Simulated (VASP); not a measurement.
Consider the following.

```
CELL_PARAMETERS angstrom
      1.36632    -2.36654     0.00000
      1.36632     2.36654     0.00000
      0.00000     0.00000     4.38552
ATOMIC_POSITIONS crystal
  Tc 0.33333 0.66667 0.25000
  Tc 0.66667 0.33333 0.75000
```

Calculation: r2SCAN meta-GGA, VASP's PBE PAW potentials (set 64) (plane waves; VASP 6.6.1). Run with 480 eV cut-off, 14×14×8 Γ-centred mesh, first-order Methfessel-Paxton smearing of 0.10 eV, potentials Tc_pv.

Each row applies one change to this cell, which was relaxed at other settings and keeps the small stress of the first row; at a fixed cut-off the stress holds a Pulay part, so it need not integrate to ΔE exactly. Stress is in GPa, positive when the cell is compressed.

| change | ΔE (meV/atom) | σxx | σyy | σzz | largest shear component, with its sign (GPa) | largest force (eV/Å) |
|---|---|---|---|---|---|---|
| none | 0.0 | 0.63 | 0.63 | 0.54 | 0.00 | 0.000 |
| uniaxial strain of +3.0 % along y | 15.0 | -5.86 | -12.80 | -5.94 | 0.00 | 0.138 |
| biaxial strain of -4.0 % in the xz plane | 128.0 | 38.76 | 22.43 | 37.82 | 0.00 | 0.253 |
| biaxial strain of -0.5 % in the yz plane | 2.8 | 3.03 | 4.36 | 4.42 | 0.00 | 0.032 |

Failed runs are left out, and for metals the shear rows, which the mesh's noise covers.

The material is elemental Tc in the hcp structure, with the atoms held at their fractional positions under strain. At these settings the unstrained positions are a shallow saddle: moving one atom by 0.05 Å along z lowers the energy very slightly, and the force pushes it further.
